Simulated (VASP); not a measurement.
Calculation: modified Becke-Johnson potential (mBJ), VASP's PBE PAW potentials (set 64) (plane waves; VASP).

Input for VASP

**POSCAR**
```
MoSeS
1.0
  3.2476685007   0.0000000000   0.0000000000
 -1.6238342504   2.8125634072   0.0000000000
  0.0000000000   0.0000000000  17.4678247783
Mo Se S
2 2 2
Cartesian
 -0.0000016239   1.8750432090   1.8583231804
  1.6238358742   0.9375201982   8.6548139614
 -0.0000016239   1.8750432090  10.3510883392
 -0.0000016239   1.8750432090   6.9586073273
  1.6238358742   0.9375201982   0.3166288454
  1.6238358742   0.9375201982   3.4004427660
```

### INCAR
```
ALGO = Normal
AMIX = 0.1
EDIFF = 1E-6
ENCUT = 400
IMIX = 1
ISIF = 0
ISMEAR = 0
LASPH = .True.
LCHARG = .False.
LMAXMIX = 4
LMIXTAU = .True.
LREAL = .False.
LWAVE = .False.
METAGGA = MBJ
NELM = 300
PREC = Accurate
SIGMA = 0.05
SYSTEM = MoSeS
```

KPOINTS:
```
Automatic mesh
0
Gamma
6 6 1
0 0 0
```

File KPOINTS_OPT:
```
k-points along high-symmetry lines
7
Line-mode
Reciprocal
  0.000000   0.000000   0.000000 ! GAMMA
  0.500000   0.000000   0.000000 ! M

  0.500000   0.000000   0.000000 ! M
  0.333333   0.333333   0.000000 ! K

  0.333333   0.333333   0.000000 ! K
  0.000000   0.000000   0.000000 ! GAMMA

  0.000000   0.000000   0.000000 ! GAMMA
  0.000000   0.000000   0.500000 ! A

  0.000000   0.000000   0.500000 ! A
  0.500000   0.000000   0.500000 ! L

  0.500000   0.000000   0.500000 ! L
  0.333333   0.333333   0.500000 ! H

  0.333333   0.333333   0.500000 ! H
  0.000000   0.000000   0.500000 ! A

  0.500000   0.000000   0.500000 ! L
  0.500000   0.000000   0.000000 ! M

  0.333333   0.333333   0.500000 ! H
  0.333333   0.333333   0.000000 ! K
```

POTCAR, in this order: Mo_sv Se S (PBE.64 set). Program: vasp_std. Read from the step before: WAVECAR.

Output

OSZICAR:
```
...
DAV: 221     0.686076473232E+03    0.17351E-02   -0.33350E-06   392   0.121E-02    0.239E-01
DAV: 222     0.686078199293E+03    0.17261E-02   -0.33056E-06   378   0.120E-02    0.238E-01
DAV: 223     0.686079917081E+03    0.17178E-02   -0.32629E-06   399   0.120E-02    0.237E-01
DAV: 224     0.686081626103E+03    0.17090E-02   -0.32584E-06   392   0.119E-02    0.235E-01
DAV: 225     0.686083326748E+03    0.17006E-02   -0.32057E-06   392   0.119E-02    0.234E-01
DAV: 226     0.686085019486E+03    0.16927E-02   -0.31694E-06   392   0.118E-02    0.233E-01
DAV: 227     0.686086703626E+03    0.16841E-02   -0.31347E-06   371   0.117E-02    0.232E-01
DAV: 228     0.686088379639E+03    0.16760E-02   -0.31276E-06   392   0.117E-02    0.231E-01
DAV: 229     0.686090047333E+03    0.16677E-02   -0.30800E-06   406   0.116E-02    0.230E-01
DAV: 230     0.686091707456E+03    0.16601E-02   -0.30425E-06   406   0.116E-02    0.228E-01
DAV: 231     0.686093359174E+03    0.16517E-02   -0.30102E-06   371   0.115E-02    0.227E-01
DAV: 232     0.686095003025E+03    0.16439E-02   -0.30063E-06   399   0.115E-02    0.226E-01
DAV: 233     0.686096638795E+03    0.16358E-02   -0.29602E-06   378   0.114E-02    0.225E-01
DAV: 234     0.686098267351E+03    0.16286E-02   -0.29248E-06   385   0.113E-02    0.224E-01
DAV: 235     0.686099887721E+03    0.16204E-02   -0.28936E-06   364   0.113E-02    0.223E-01
DAV: 236     0.686101500512E+03    0.16128E-02   -0.28918E-06   399   0.112E-02    0.222E-01
DAV: 237     0.686103105422E+03    0.16049E-02   -0.28480E-06   399   0.112E-02    0.221E-01
DAV: 238     0.686104703348E+03    0.15979E-02   -0.28104E-06   371   0.111E-02    0.220E-01
DAV: 239     0.686106293222E+03    0.15899E-02   -0.28082E-06   378   0.111E-02    0.219E-01
DAV: 240     0.686107875880E+03    0.15827E-02   -0.27634E-06   371   0.110E-02    0.218E-01
DAV: 241     0.686109451245E+03    0.15754E-02   -0.27491E-06   385   0.110E-02    0.217E-01
DAV: 242     0.686111019094E+03    0.15678E-02   -0.27113E-06   384   0.109E-02    0.216E-01
DAV: 243     0.686112579795E+03    0.15607E-02   -0.26847E-06   364   0.109E-02    0.215E-01
DAV: 244     0.686114133200E+03    0.15534E-02   -0.26798E-06   370   0.108E-02    0.214E-01
DAV: 245     0.686115679091E+03    0.15459E-02   -0.26507E-06   385   0.108E-02    0.213E-01
DAV: 246     0.686117218745E+03    0.15397E-02   -0.26173E-06   377   0.107E-02    0.212E-01
DAV: 247     0.686118750480E+03    0.15317E-02   -0.26023E-06   399   0.107E-02    0.211E-01
DAV: 248     0.686120276271E+03    0.15258E-02   -0.25470E-06   363   0.106E-02    0.210E-01
DAV: 249     0.686121794084E+03    0.15178E-02   -0.25655E-06   364   0.106E-02    0.209E-01
DAV: 250     0.686123305717E+03    0.15116E-02   -0.25114E-06   363   0.105E-02    0.208E-01
DAV: 251     0.686124810030E+03    0.15043E-02   -0.25187E-06   392   0.105E-02    0.207E-01
DAV: 252     0.686126308080E+03    0.14981E-02   -0.24394E-06   369   0.104E-02    0.206E-01
DAV: 253     0.686127797926E+03    0.14898E-02   -0.25209E-06   364   0.105E-02    0.205E-01
DAV: 254     0.686129282484E+03    0.14846E-02   -0.24418E-06   384   0.103E-02    0.204E-01
DAV: 255     0.686130760243E+03    0.14778E-02   -0.23952E-06   349   0.103E-02    0.203E-01
DAV: 256     0.686132231148E+03    0.14709E-02   -0.24473E-06   377   0.104E-02    0.202E-01
DAV: 257     0.686133695592E+03    0.14644E-02   -0.23553E-06   384   0.102E-02    0.201E-01
DAV: 258     0.686135153465E+03    0.14579E-02   -0.23996E-06   363   0.103E-02    0.200E-01
DAV: 259     0.686136605303E+03    0.14518E-02   -0.23220E-06   356   0.101E-02    0.200E-01
DAV: 260     0.686138050241E+03    0.14449E-02   -0.23592E-06   356   0.102E-02    0.199E-01
DAV: 261     0.686139489819E+03    0.14396E-02   -0.22687E-06   355   0.100E-02    0.198E-01
DAV: 262     0.686140921779E+03    0.14320E-02   -0.23297E-06   377   0.101E-02    0.197E-01
DAV: 263     0.686142349225E+03    0.14274E-02   -0.21929E-06   347   0.989E-03    0.196E-01
DAV: 264     0.686143768310E+03    0.14191E-02   -0.23256E-06   384   0.101E-02    0.195E-01
DAV: 265     0.686145183076E+03    0.14148E-02   -0.21582E-06   325   0.983E-03    0.194E-01
DAV: 266     0.686146589905E+03    0.14068E-02   -0.22943E-06   370   0.100E-02    0.193E-01
DAV: 267     0.686147992519E+03    0.14026E-02   -0.21300E-06   332   0.976E-03    0.193E-01
DAV: 268     0.686149387250E+03    0.13947E-02   -0.22602E-06   370   0.994E-03    0.192E-01
DAV: 269     0.686150778180E+03    0.13909E-02   -0.20906E-06   346   0.967E-03    0.191E-01
DAV: 270     0.686152161235E+03    0.13831E-02   -0.22047E-06   370   0.983E-03    0.190E-01
DAV: 271     0.686153540385E+03    0.13791E-02   -0.20574E-06   331   0.959E-03    0.189E-01
DAV: 272     0.686154910928E+03    0.13705E-02   -0.21992E-06   349   0.982E-03    0.188E-01
DAV: 273     0.686156278907E+03    0.13680E-02   -0.20228E-06   338   0.950E-03    0.188E-01
DAV: 274     0.686157637901E+03    0.13590E-02   -0.21662E-06   363   0.975E-03    0.187E-01
DAV: 275     0.686158994660E+03    0.13568E-02   -0.19943E-06   366   0.942E-03    0.186E-01
DAV: 276     0.686160342250E+03    0.13476E-02   -0.21460E-06   370   0.970E-03    0.185E-01
DAV: 277     0.686161688321E+03    0.13461E-02   -0.19254E-06   303   0.930E-03    0.185E-01
DAV: 278     0.686163025041E+03    0.13367E-02   -0.21109E-06   370   0.959E-03    0.184E-01
DAV: 279     0.686164359338E+03    0.13343E-02   -0.19124E-06   310   0.926E-03    0.183E-01
DAV: 280     0.686165685248E+03    0.13259E-02   -0.20759E-06   356   0.951E-03    0.182E-01
DAV: 281     0.686167008744E+03    0.13235E-02   -0.18819E-06   324   0.918E-03    0.181E-01
DAV: 282     0.686168323936E+03    0.13152E-02   -0.20257E-06   376   0.942E-03    0.181E-01
DAV: 283     0.686169635893E+03    0.13120E-02   -0.18743E-06   301   0.915E-03    0.180E-01
DAV: 284     0.686170940035E+03    0.13041E-02   -0.20352E-06   348   0.946E-03    0.179E-01
DAV: 285     0.686172242015E+03    0.13020E-02   -0.18519E-06   308   0.908E-03    0.178E-01
DAV: 286     0.686173535949E+03    0.12939E-02   -0.19832E-06   334   0.936E-03    0.178E-01
DAV: 287     0.686174827692E+03    0.12917E-02   -0.18141E-06   321   0.898E-03    0.176E-01
DAV: 288     0.686176110398E+03    0.12827E-02   -0.19864E-06   319   0.939E-03    0.177E-01
DAV: 289     0.686177391945E+03    0.12815E-02   -0.17742E-06   306   0.894E-03    0.175E-01
DAV: 290     0.686178664848E+03    0.12729E-02   -0.19287E-06   311   0.924E-03    0.175E-01
DAV: 291     0.686179935080E+03    0.12702E-02   -0.17680E-06   305   0.889E-03    0.173E-01
DAV: 292     0.686181197541E+03    0.12625E-02   -0.19303E-06   332   0.923E-03    0.174E-01
DAV: 293     0.686182457645E+03    0.12601E-02   -0.17093E-06   255   0.880E-03    0.171E-01
DAV: 294     0.686183709495E+03    0.12519E-02   -0.19558E-06   325   0.927E-03    0.173E-01
DAV: 295     0.686184958535E+03    0.12490E-02   -0.17025E-06   261   0.878E-03    0.170E-01
DAV: 296     0.686186200557E+03    0.12420E-02   -0.19897E-06   375   0.924E-03    0.171E-01
DAV: 297     0.686187442035E+03    0.12415E-02   -0.15944E-06   254   0.855E-03    0.169E-01
DAV: 298     0.686188674541E+03    0.12325E-02   -0.18844E-06   310   0.914E-03    0.170E-01
DAV: 299     0.686189904437E+03    0.12299E-02   -0.16257E-06   254   0.860E-03    0.167E-01
DAV: 300     0.686191127468E+03    0.12230E-02   -0.18513E-06   331   0.901E-03
   1 F= 0.68619113E+03 E0= 0.68619113E+03  d E =-.251016E-12
       N       E                     dE             ncg
       N       E                     dE             ncg
       N       E                     dE             ncg
       N       E                     dE             ncg
       N       E                     dE             ncg
       N       E                     dE             ncg
       N       E                     dE             ncg
       N       E                     dE             ncg
       N       E                     dE             ncg
```

### OUTCAR
```
------------------------ aborting loop EDIFF was not reached (unconverged)  ----------------------------
  volume of cell :      159.56
      direct lattice vectors                 reciprocal lattice vectors
     3.247668501  0.000000000  0.000000000     0.307913200  0.177773770  0.000000000
    -1.623834250  2.812563407  0.000000000     0.000000000  0.355547540  0.000000000
     0.000000000  0.000000000 17.467824778     0.000000000  0.000000000  0.057248113
 POSITION                                       TOTAL-FORCE (eV/Angst)
 -----------------------------------------------------------------------------------
     -0.00000      1.87504      1.85832         0.000000     -0.000000     -0.008279
      1.62384      0.93752      8.65481         0.000000      0.000000     -0.003366
     -0.00000      1.87504     10.35109         0.000000      0.000000     -0.356809
     -0.00000      1.87504      6.95861        -0.000000     -0.000000      0.387181
      1.62384      0.93752      0.31663        -0.000000      0.000000      1.010066
      1.62384      0.93752      3.40044        -0.000000      0.000000     -1.028793
 -----------------------------------------------------------------------------------
    total drift:                               -0.000399      0.000230      0.046468
  FREE ENERGIE OF THE ION-ELECTRON SYSTEM (eV)
  ---------------------------------------------------
  free  energy   TOTEN  =       686.1911274678 eV

  energy  without entropy=      686.1911274678  energy(sigma->0) =      686.19112747

     CMBJ =    1.0000

     CMBJA=   -0.0120

     CMBJB=    1.0230

     CMBJE=    0.5000

    CMBJ =    1.2742
```
(Selected blocks of OUTCAR.)

File stdout:
```
...
DAV: 300     0.686191127468E+03    0.12230E-02   -0.18513E-06   331   0.901E-03

 -----------------------------------------------------------------------------
|                                                                             |
|           W    W    AA    RRRRR   N    N  II  N    N   GGGG   !!!           |
|           W    W   A  A   R    R  NN   N  II  NN   N  G    G  !!!           |
|           W    W  A    A  R    R  N N  N  II  N N  N  G       !!!           |
|           W WW W  AAAAAA  RRRRR   N  N N  II  N  N N  G  GGG   !            |
|           WW  WW  A    A  R   R   N   NN  II  N   NN  G    G                |
|           W    W  A    A  R    R  N    N  II  N    N   GGGG   !!!           |
|                                                                             |
|     The electronic self-consistency was not achieved in the given           |
|     number of steps (NELM). The forces and other quantities evaluated       |
|     might not be reliable so examine the results carefully. If you find     |
|     spurious results, we suggest increasing NELM, if you were close to      |
|     convergence or switching to a different ALGO or adjusting the           |
|     density mixing parameters otherwise.                                    |
|                                                                             |
 -----------------------------------------------------------------------------

   1 F= 0.68619113E+03 E0= 0.68619113E+03  d E =-.251016E-12
 Start KPOINTS_OPT (optional k-point list driver)
k-point batch [1-7\63]
       N       E                     dE             ncg
k-point batch [8-14\63]
       N       E                     dE             ncg
k-point batch [15-21\63]
       N       E                     dE             ncg
k-point batch [22-28\63]
       N       E                     dE             ncg
k-point batch [29-35\63]
       N       E                     dE             ncg
k-point batch [36-42\63]
       N       E                     dE             ncg
k-point batch [43-49\63]
       N       E                     dE             ncg
k-point batch [50-56\63]
       N       E                     dE             ncg
k-point batch [57-63\63]
       N       E                     dE             ncg
```

The run did not converge; its last values are not results.

mBJ is a potential without an energy functional, so even a converged run would give only levels. Its parameter c (CMBJ) is averaged over the whole cell, vacuum included, so for a sheet c and the levels depend on the vacuum's width, and standard mBJ isn't suited to such cells.

The cell is a sheet with vacuum, built from a database entry that may be metastable or hypothetical. The cell's shape comes from a PBE relaxation, which also narrowed the vacuum: the cell's height fell from 22.18 to 17.47 Å.
